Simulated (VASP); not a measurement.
Output of a VASP run:

OSZICAR:
```
       N       E                     dE             d eps       ncg     rms          rms(c)
DAV:   1    -0.929447134466E+01   -0.92945E+01   -0.36808E-01   256   0.461E+00    0.154E+00
DAV:   2    -0.929782638709E+01   -0.33550E-02   -0.68953E-03   344   0.622E-01    0.104E+00
DAV:   3    -0.929714391921E+01    0.68247E-03   -0.24922E-04   296   0.141E-01    0.603E-01
DAV:   4    -0.929686032276E+01    0.28360E-03   -0.13878E-04   280   0.829E-02    0.343E-01
DAV:   5    -0.929676484338E+01    0.95479E-04   -0.59061E-05   304   0.534E-02    0.193E-01
DAV:   6    -0.929673167671E+01    0.33167E-04   -0.17210E-05   304   0.302E-02    0.106E-01
DAV:   7    -0.929671975963E+01    0.11917E-04   -0.51080E-06   320   0.175E-02    0.576E-02
DAV:   8    -0.929671554339E+01    0.42162E-05   -0.17857E-06   272   0.107E-02    0.306E-02
DAV:   9    -0.929671410218E+01    0.14412E-05   -0.65230E-07   128   0.675E-03    0.160E-02
DAV:  10    -0.929671363307E+01    0.46911E-06   -0.27408E-07   144   0.481E-03
   1 F= -.92967136E+01 E0= -.92967136E+01  d E =-.345980E-11
       N       E                     dE             ncg
```

### OUTCAR
```
------------------------ aborting loop because EDIFF is reached ----------------------------------------
  FORCE on cell =-STRESS in cart. coord.  units (eV):
  Direction    XX          YY          ZZ          XY          YZ          ZX
  --------------------------------------------------------------------------------------
  Total       -0.4237490     -0.4237490     -0.4237490      0.0000000      0.0000000      0.0000000
  in kB      -16.2852586    -16.2852586    -16.2852586      0.0000000      0.0000000      0.0000000
  external PRESSURE =     -16.2852586 kB  Pullay stress =       0.0000000 kB
  volume of cell :       41.69
      direct lattice vectors                 reciprocal lattice vectors
     0.000000000  2.752104135  2.752104135    -0.181679172  0.181679172  0.181679172
     2.752104135  0.000000000  2.752104135     0.181679172 -0.181679172  0.181679172
     2.752104135  2.752104135  0.000000000     0.181679172  0.181679172 -0.181679172
 POSITION                                       TOTAL-FORCE (eV/Angst)
 -----------------------------------------------------------------------------------
      0.00000      0.00000      0.00000         0.000000     -0.000000      0.000000
      2.75210      2.75210      2.75210        -0.000000      0.000000      0.000000
 -----------------------------------------------------------------------------------
    total drift:                               -0.000000     -0.000000     -0.000000
  FREE ENERGIE OF THE ION-ELECTRON SYSTEM (eV)
  ---------------------------------------------------
  free  energy   TOTEN  =        -9.2967136331 eV

  energy  without entropy=       -9.2967136331  energy(sigma->0) =       -9.29671363

  exchange ACFDT corr.  =         0.00000000  see jH, gK, PRB 81, 115126
```
(Selected blocks of OUTCAR.)

**POSCAR**
```
MgSe
1
    0.0000000000     2.7521041350     2.7521041350
    2.7521041350     0.0000000000     2.7521041350
    2.7521041350     2.7521041350     0.0000000000
Mg Se
1 1
Direct
  0.0000000000   0.0000000000   0.0000000000
  0.5000000000   0.5000000000   0.5000000000
```

Q: Reconstruct the remaining input files.

A: One answer among several that fit: the input of the run itself, PBE0 hybrid, plane waves, VASP's PBE PAW potentials (set 64).

INCAR:
```
# general
SYSTEM   = MgSe
PREC     = Accurate
ENCUT    = 520
LREAL    = .FALSE.
LASPH    = .TRUE.
ISYM     = 3

# electronic loop
EDIFF    = 1E-6
NELM     = 60
ALGO     = Normal
LMAXMIX  = 4

# smearing
ISMEAR   = 0
SIGMA    = 0.05

# functional
GGA      = PE
LHFCALC  = .TRUE.
AEXX     = 0.25
HFRCUT   = -1
PRECFOCK = Fast

# ions
ISIF     = 2

# output
LWAVE    = .FALSE.
LCHARG   = .FALSE.
```

KPOINTS_OPT:
```
named points and PBE's band edges
8
Reciprocal
  0.000000   0.000000   0.000000 1 ! GAMMA
  0.500000   0.000000   0.500000 1 ! X
  0.500000   0.500000   0.500000 1 ! L
  0.500000   0.250000   0.750000 1 ! W
  0.375000   0.375000   0.750000 1 ! K
  0.625000   0.250000   0.625000 1 ! U
  0.035710   0.000000   0.035710 1 ! near an edge
  0.464290   0.000000   0.464290 1 ! near an edge
```

**KPOINTS**
```
Regular mesh
0
gamma
6 6 6
```

POTCAR, in this order: Mg Se (PBE.64 set). Program: vasp_std. Read from the step before: WAVECAR.

The compound is MgSe in the rock salt structure. It was relaxed first.
